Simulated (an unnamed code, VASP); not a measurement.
# Cross-check of MoSeS between VASP and the unnamed code, part 2 of 3

Aim: how closely do two programs agree when they are given the same cell, functional and k mesh? The cell is taken from a series of runs on this material, whose earlier steps may have relaxed, scaled, displaced or heated it; both programs get it as it stands.

VASP 6.6.1 and the unnamed code.

So far: The structure; VASP: zone-centre phonons, PBEsol.

### 2. VASP: zone-centre phonons, PBEsol (continued)

Level of this step: PBEsol, no spin polarisation; plane waves and PAW (Mo_sv, S, Se) (VASP).

OUTCAR, selected parts (step 2):

```text
ion  position               nearest neighbor table
   1  0.333  0.667  0.330-   2 2.40   2 2.40   2 2.40   3 2.51   3 2.51   3 2.51
   2  0.667  0.333  0.380-   1 2.40   1 2.40   1 2.40
   3  0.667  0.333  0.274-   1 2.51   1 2.51   1 2.51

  LATTYP: Found a hexagonal cell.
 ALAT       =     3.2031138274
 C/A-ratio  =     9.4907648114

 Subroutine GETGRP returns: Found  6 space group operations
 (whereof  6 operations were pure point group operations)

The static configuration has the point symmetry C_3v.

 Found     19 irreducible k-points:

   k-points           NKPTS =     19   k-points in BZ     NKDIM =     19   number of bands    NBANDS=     19

   dimension x,y,z NGX =    24 NGY =   24 NGZ =  224
   dimension x,y,z NGXF=    48 NGYF=   48 NGZF=  448

   ENCUT  =  500.0 eV  36.75 Ry    6.06 a.u.   5.84  5.84 55.43*2*pi/ulx,y,z

   NELECT =      26.0000    total number of electrons

 k-points in reciprocal lattice and weights: Automatic mesh
   0.00000000  0.00000000  0.00000000       0.007
   0.08333333  0.00000000  0.00000000       0.042
   0.16666667  0.00000000  0.00000000       0.042
   0.25000000  0.00000000  0.00000000       0.042
   0.33333333  0.00000000  0.00000000       0.042
   0.41666667  0.00000000  0.00000000       0.042
   0.50000000  0.00000000  0.00000000       0.021
   0.08333333  0.08333333  0.00000000       0.042
   0.16666667  0.08333333  0.00000000       0.083
[...]
0.33333333  0.25000000  0.00000000       0.083
   0.33333333  0.33333333  0.00000000       0.014

 average (electrostatic) potential at core
       1 -84.3617       2 -94.3389       3 -61.0310

  Total        0.0563694      0.0563694      0.0716114     -0.0000000      0.0000000      0.0000000
  in kB        0.3343528      0.3343528      0.4247601     -0.0000000      0.0000000      0.0000000
  external PRESSURE =       0.3644886 kB  Pullay stress =       0.0000000 kB

  energy-cutoff  :      500.00
  volume of cell :      270.12
      direct lattice vectors                 reciprocal lattice vectors
     3.203113827  0.000000000  0.000000000     0.312196211  0.180246566 -0.000000000
    -1.601556914  2.773977946  0.000000000     0.000000000  0.360493133  0.000000000
     0.000000000  0.000000000 30.400000000     0.000000000 -0.000000000  0.032894737

 POSITION                                       TOTAL-FORCE (eV/Angst)
 -----------------------------------------------------------------------------------
     -0.00000      1.84932     10.02431         0.000000      0.000000      0.043575
      1.60156      0.92466     11.54876        -0.000000      0.000000      0.004407
      1.60156      0.92466      8.32692         0.000000     -0.000000     -0.047982
 -----------------------------------------------------------------------------------
    total drift:                                0.000000     -0.000000      0.000048

 MACROSCOPIC STATIC DIELECTRIC TENSOR (including local field effects in DFT)
 ------------------------------------------------------
           4.040889     0.000000     0.000000
           0.000000     4.040889    -0.000000
           0.000000     0.000000     1.213105
 ------------------------------------------------------

 PIEZOELECTRIC TENSOR (including local field effects)  for field in x, y, z        (C/m^2)
          XX          YY          ZZ          XY          YZ          ZX
  --------------------------------------------------------------------------------
  x     0.00000     0.00000     0.00000     0.09565     0.00000    -0.05856
  y     0.09565    -0.09565     0.00000     0.00000    -0.05856     0.00000
  z    -0.01351    -0.01351    -0.01147     0.00000     0.00000     0.00000

 BORN EFFECTIVE CHARGES (including local field effects) (in |e|, cummulative output)
 ---------------------------------------------------------------------------------
 ion    1
    1    -1.51357     0.00000     0.00000
    2     0.00000    -1.51357     0.00000
    3     0.00000    -0.00000    -0.10682
 ion    2
    1     0.48864     0.00000     0.00000
    2     0.00000     0.48864     0.00000
    3     0.00000     0.00000     0.04234
 ion    3
    1     1.02493    -0.00000     0.00000
    2     0.00000     1.02493     0.00000
    3     0.00000    -0.00000     0.06448

 Eigenvectors and eigenvalues of the dynamical matrix
 ----------------------------------------------------

   1 f  =   13.251604 THz    83.262286 2PiTHz  442.025942 cm-1    54.804207 meV
             X         Y         Z           dx          dy          dz
     -0.000000  1.849319 10.024314    -0.000000   -0.000000   -0.581271
      1.601557  0.924659 11.548764     0.000000    0.000000    0.803496
      1.601557  0.924659  8.326922     0.000000    0.000000    0.128525

   2 f  =   10.628585 THz    66.781368 2PiTHz  354.531429 cm-1    43.956275 meV
             X         Y         Z           dx          dy          dz
     -0.000000  1.849319 10.024314     0.000004   -0.622547    0.000000
      1.601557  0.924659 11.548764    -0.000004    0.755126   -0.000000
      1.601557  0.924659  8.326922    -0.000001    0.205476    0.000000

   3 f  =   10.628585 THz    66.781368 2PiTHz  354.531429 cm-1    43.956275 meV
             X         Y         Z           dx          dy          dz
     -0.000000  1.849319 10.024314     0.622547    0.000004   -0.000000
      1.601557  0.924659 11.548764    -0.755126   -0.000004    0.000000
      1.601557  0.924659  8.326922    -0.205476   -0.000001   -0.000000

   4 f  =    8.758754 THz    55.032874 2PiTHz  292.160582 cm-1    36.223279 meV
             X         Y         Z           dx          dy          dz
     -0.000000  1.849319 10.024314     0.000000    0.000000   -0.445714
      1.601557  0.924659 11.548764    -0.000000   -0.000000   -0.446544
      1.601557  0.924659  8.326922    -0.000000   -0.000000    0.775847

   5 f  =    6.218307 THz    39.070774 2PiTHz  207.420389 cm-1    25.716839 meV
             X         Y         Z           dx          dy          dz
     -0.000000  1.849319 10.024314    -0.000002    0.385317    0.000000
      1.601557  0.924659 11.548764    -0.000002    0.524298    0.000000
      1.601557  0.924659  8.326922     0.000003   -0.759370    0.000000

   6 f  =    6.218307 THz    39.070774 2PiTHz  207.420389 cm-1    25.716839 meV
             X         Y         Z           dx          dy          dz
     -0.000000  1.849319 10.024314     0.385317    0.000002   -0.000000
      1.601557  0.924659 11.548764     0.524298    0.000002    0.000000
      1.601557  0.924659  8.326922    -0.759370   -0.000003   -0.000000

   7 f/i=    0.001372 THz     0.008618 2PiTHz    0.045752 cm-1     0.005673 meV
             X         Y         Z           dx          dy          dz
     -0.000000  1.849319 10.024314     0.000000   -0.000000    0.680782
      1.601557  0.924659 11.548764     0.000000   -0.000000    0.393692
      1.601557  0.924659  8.326922     0.000000   -0.000000    0.617692

   8 f/i=    0.003638 THz     0.022857 2PiTHz    0.121343 cm-1     0.015045 meV
             X         Y         Z           dx          dy          dz
     -0.000000  1.849319 10.024314    -0.010299   -0.681073   -0.000000
      1.601557  0.924659 11.548764    -0.005951   -0.393525   -0.000000
      1.601557  0.924659  8.326922    -0.009334   -0.617292   -0.000000

   9 f/i=    0.003638 THz     0.022857 2PiTHz    0.121343 cm-1     0.015045 meV
             X         Y         Z           dx          dy          dz
     -0.000000  1.849319 10.024314    -0.681073    0.010299    0.000000
      1.601557  0.924659 11.548764    -0.393525    0.005951    0.000000
      1.601557  0.924659  8.326922    -0.617292    0.009334    0.000000

 MACROSCOPIC STATIC DIELECTRIC TENSOR IONIC CONTRIBUTION
 ------------------------------------------------------
           0.093596    -0.000000     0.000000
          -0.000000     0.093596    -0.000000
           0.000000    -0.000000     0.000274
 ------------------------------------------------------

 ELASTIC MODULI CONTR FROM IONIC RELAXATION (kBar)
 Direction    XX          YY          ZZ          XY          YZ          ZX
 --------------------------------------------------------------------------------
 XX         -84.3925    -57.9220   -199.0227     -0.0000      2.3840      0.0000
 YY         -57.9220    -84.3925   -199.0227      0.0000     -2.3840      0.0000
 ZZ        -199.0227   -199.0227   -556.7119      0.0000      0.0000      0.0000
 XY          -0.0000      0.0000      0.0000    -13.2353      0.0000      1.7818
 YZ           2.3840     -2.3840      0.0000      0.0000   -285.5362      0.0000
 ZX           0.0000      0.0000      0.0000      1.7818      0.0000   -235.9393
 --------------------------------------------------------------------------------

 PIEZOELECTRIC TENSOR IONIC CONTR  for field in x, y, z        (C/m^2)
          XX          YY          ZZ          XY          YZ          ZX
  --------------------------------------------------------------------------------
  x    -0.00000    -0.00000    -0.00000     0.02995    -0.00000     0.05563
  y     0.02995    -0.02995    -0.00000    -0.00000     0.06023     0.00000
  z     0.00091     0.00091     0.00266     0.00000    -0.00000     0.00000
```

This run has no spin polarisation, so a moment on Mo, if there is one, isn't seen. The dielectric response converges more slowly with the mesh than energies do, so tensor and charges may still move on a finer one.

(Continued in part 3 of 3.)

[Lines on the potential files, build, host, timing and source positions are cut from VASP's logs without a mark.]

[Logs are printed without paths, hosts, clocks, repeated set-up lines and the standing remarks that a program may print on its own settings, such as how far it seeks lower states.]

[Hosts, paths, dates, database ids (printed as entryN), source tags and the programs' standing remarks are cut or masked in the printed files.]

[VASP runs that did not converge can be left out without a line of their own.]
